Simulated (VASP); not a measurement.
Input for VASP

### POSCAR
```
Mg2Si
1
    0.0000000000     3.1750000000     3.1750000000
    3.1750000000     0.0000000000     3.1750000000
    3.1750000000     3.1750000000     0.0000000000
Mg Si
2 1
Direct
  0.2500000000   0.2500000000   0.2500000000
  0.7500000000   0.7500000000   0.7500000000
  0.0000000000   0.0000000000   0.0000000000
```

### INCAR
```
SYSTEM = Mg2Si
PREC = Accurate
ENCUT = 400
EDIFF = 1E-6
NELM = 60
ALGO = VeryFast
LREAL = .FALSE.
LASPH = .TRUE.
ISMEAR = 0
SIGMA = 0.05
GGA = PE
LWAVE = .FALSE.
LCHARG = .FALSE.
ISIF = 2
NELMDL = -1
```

KPOINTS:
```
Automatic mesh
0
Gamma
6 6 6
0 0 0
```

POTCAR, in this order: Mg Si (PBE.64 set). Program: vasp_std.

The resulting files:

standard output:
```
...
RMM:  21     0.949196365491E+02   -0.23918E-03   -0.85642E-04   493   0.972E+00    0.131E-01
RMM:  22     0.949106996655E+02   -0.89369E-02   -0.99230E-02   489   0.940E+00    0.396E-01
RMM:  23     0.949014220781E+02   -0.92776E-02   -0.96072E-02   491   0.907E+00    0.127E-01
RMM:  24     0.948838230283E+02   -0.17599E-01   -0.17956E-01   494   0.878E+00    0.865E-02
RMM:  25     0.948663595034E+02   -0.17464E-01   -0.17559E-01   493   0.849E+00    0.930E-02
RMM:  26     0.948418074205E+02   -0.24552E-01   -0.24697E-01   484   0.825E+00    0.136E-01
RMM:  27     0.948197166358E+02   -0.22091E-01   -0.22242E-01   487   0.800E+00    0.184E-01
RMM:  28     0.947934035832E+02   -0.26313E-01   -0.26431E-01   482   0.779E+00    0.201E-01
RMM:  29     0.947723228519E+02   -0.21081E-01   -0.21242E-01   482   0.757E+00    0.287E-01
RMM:  30     0.947496810801E+02   -0.22642E-01   -0.22605E-01   487   0.738E+00    0.433E-01
RMM:  31     0.947338812760E+02   -0.15800E-01   -0.15829E-01   491   0.719E+00    0.452E-01
RMM:  32     0.947175862464E+02   -0.16295E-01   -0.16178E-01   491   0.702E+00    0.501E-01
RMM:  33     0.947077056216E+02   -0.98806E-02   -0.10008E-01   485   0.685E+00    0.543E-01
RMM:  34     0.946973658881E+02   -0.10340E-01   -0.10413E-01   482   0.669E+00    0.595E-01
RMM:  35     0.946922253211E+02   -0.51406E-02   -0.53179E-02   480   0.653E+00    0.633E-01
RMM:  36     0.946860897408E+02   -0.61356E-02   -0.62159E-02   472   0.640E+00    0.657E-01
RMM:  37     0.946841354170E+02   -0.19543E-02   -0.20998E-02   466   0.625E+00    0.693E-01
RMM:  38     0.946808721746E+02   -0.32632E-02   -0.33128E-02   466   0.613E+00    0.714E-01
RMM:  39     0.946811753804E+02    0.30321E-03    0.18928E-03   464   0.600E+00    0.747E-01
RMM:  40     0.946800709821E+02   -0.11044E-02   -0.11634E-02   463   0.588E+00    0.764E-01
RMM:  41     0.946821804395E+02    0.21095E-02    0.19953E-02   460   0.576E+00    0.796E-01
RMM:  42     0.946828441490E+02    0.66371E-03    0.60833E-03   465   0.565E+00    0.814E-01
RMM:  43     0.946864161259E+02    0.35720E-02    0.34595E-02   466   0.554E+00    0.843E-01
RMM:  44     0.946883872885E+02    0.19712E-02    0.19205E-02   461   0.544E+00    0.859E-01
RMM:  45     0.946930233851E+02    0.46361E-02    0.45381E-02   460   0.534E+00    0.885E-01
RMM:  46     0.946959626978E+02    0.29393E-02    0.28791E-02   460   0.525E+00    0.897E-01
RMM:  47     0.947012325855E+02    0.52699E-02    0.54600E-02   476   0.516E+00    0.939E-01
RMM:  48     0.947048207891E+02    0.35882E-02    0.35603E-02   470   0.507E+00    0.936E-01
RMM:  49     0.947105959704E+02    0.57752E-02    0.57721E-02   467   0.499E+00    0.917E-01
RMM:  50     0.947144134196E+02    0.38174E-02    0.38629E-02   459   0.491E+00    0.865E-01
RMM:  51     0.947200888672E+02    0.56754E-02    0.57150E-02   461   0.483E+00    0.798E-01
RMM:  52     0.947234014776E+02    0.33126E-02    0.38230E-02   475   0.476E+00    0.815E-01
RMM:  53     0.947286770009E+02    0.52755E-02    0.53589E-02   470   0.469E+00    0.779E-01
RMM:  54     0.947322092284E+02    0.35322E-02    0.34544E-02   466   0.462E+00    0.775E-01
RMM:  55     0.947373990437E+02    0.51898E-02    0.50380E-02   469   0.455E+00    0.797E-01
RMM:  56     0.947409532673E+02    0.35542E-02    0.33631E-02   471   0.449E+00    0.812E-01
RMM:  57     0.947461186062E+02    0.51653E-02    0.48884E-02   473   0.442E+00    0.771E-01
RMM:  58     0.947488698841E+02    0.27513E-02    0.34184E-02   483   0.436E+00    0.797E-01
RMM:  59     0.947538018677E+02    0.49320E-02    0.46533E-02   472   0.430E+00    0.822E-01
RMM:  60     0.947567991637E+02    0.29973E-02    0.29573E-02   471   0.424E+00

 -----------------------------------------------------------------------------
|                                                                             |
|           W    W    AA    RRRRR   N    N  II  N    N   GGGG   !!!           |
|           W    W   A  A   R    R  NN   N  II  NN   N  G    G  !!!           |
|           W    W  A    A  R    R  N N  N  II  N N  N  G       !!!           |
|           W WW W  AAAAAA  RRRRR   N  N N  II  N  N N  G  GGG   !            |
|           WW  WW  A    A  R   R   N   NN  II  N   NN  G    G                |
|           W    W  A    A  R    R  N    N  II  N    N   GGGG   !!!           |
|                                                                             |
|     The electronic self-consistency was not achieved in the given           |
|     number of steps (NELM). The forces and other quantities evaluated       |
|     might not be reliable so examine the results carefully. If you find     |
|     spurious results, we suggest increasing NELM, if you were close to      |
|     convergence or switching to a different ALGO or adjusting the           |
|     density mixing parameters otherwise.                                    |
|                                                                             |
 -----------------------------------------------------------------------------

   1 F= 0.94756799E+02 E0= 0.94757566E+02  d E =-.153288E-02
```

OUTCAR:
```
------------------------ aborting loop EDIFF was not reached (unconverged)  ----------------------------
  FORCE on cell =-STRESS in cart. coord.  units (eV):
  Direction    XX          YY          ZZ          XY          YZ          ZX
  --------------------------------------------------------------------------------------
  Total       60.8257257     60.8257257     60.8257257      0.0000000     -0.0000000      0.0000000
  in kB     1522.4277702   1522.4277702   1522.4277702      0.0000000     -0.0000000      0.0000000
  external PRESSURE =    1522.4277702 kB  Pullay stress =       0.0000000 kB
  volume of cell :       64.01
      direct lattice vectors                 reciprocal lattice vectors
     0.000000000  3.175000000  3.175000000    -0.157480315  0.157480315  0.157480315
     3.175000000  0.000000000  3.175000000     0.157480315 -0.157480315  0.157480315
     3.175000000  3.175000000  0.000000000     0.157480315  0.157480315 -0.157480315
  FREE ENERGIE OF THE ION-ELECTRON SYSTEM (eV)
  ---------------------------------------------------
  free  energy   TOTEN  =        94.7567991637 eV

  energy  without entropy=       94.7583320406  energy(sigma->0) =       94.75756560
```
(Selected blocks of OUTCAR.)

Q: Read the log: what went wrong, and how is it fixed?

A: The cause: ALGO = VeryFast starts from random orbitals with almost no delay (NELMDL = -1). The run did not converge; its last values are not results. Against the sound run, the energy per atom (σ→0) rises by 34.551 eV/atom; the pressure increases by 152.00 GPa; the band gap falls by 0.20 eV. To mend it, set ALGO = Normal, remove NELMDL.

The mended run (PBE GGA, plane waves, VASP's PBE PAW potentials (set 64)) converges, and its OSZICAR ends with
```
   1 F= -.88954870E+01 E0= -.88954800E+01  d E =-.140898E-04
```

The compound is Mg2Si in the antifluorite structure. The cell was not relaxed at this level.
